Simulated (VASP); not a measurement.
A convergence study with VASP on PtSe2 (1T layered): one setting is varied, all else stays as given below, so the limit is that of these other settings. Bulk PtSe2 is a semimetal in PBE: the ε∞ below leaves out the free carriers' response and depends on the k-mesh, so it tests the cut-off and isn't the material's dielectric constant.

```
PtSe2
1.0
    1.86500    -3.23027     0.00000
    1.86500     3.23027     0.00000
    0.00000     0.00000     5.08000
Pt Se
1 2
Direct
  0.00000   0.00000   0.00000
  0.33333   0.66667   0.25500
  0.66667   0.33333   0.74500
```

Computed with PBE GGA, VASP's PBE PAW potentials (set 64) (plane waves; VASP). The tightest run used: 600 eV cut-off, 6×6×4 Γ-centred mesh, Gaussian smearing of 0.010 eV, potentials Pt Se.

| setting | mean ε∞ | highest Γ mode (cm⁻¹) | plane waves |
|---|---|---|---|
| ENCUT = 200 | 31.42 | 217.2 | 413 |
| ENCUT = 300 | 31.52 | 220.6 | 740 |
| ENCUT = 400 | 31.57 | 220.9 | 1128 |

**Question.** These are the cheaper rows. Estimate the results at ENCUT = 600, and how far the last row shown lies from them.

**Answer.** 
```
quantity               tightest run  last row shown is off by
---------------------  ------------  ------------------------
mean ε∞                       31.58                     -0.01
highest Γ mode (cm⁻¹)         221.0                       0.0 (taken before rounding)
```

Left out are rungs that failed or repeat a setting and relaxations that didn't move; long series are thinned to 24 rows.

The compound is PtSe2 in the 1T layered structure. The cell was not relaxed at this level, forces remain on its atoms.
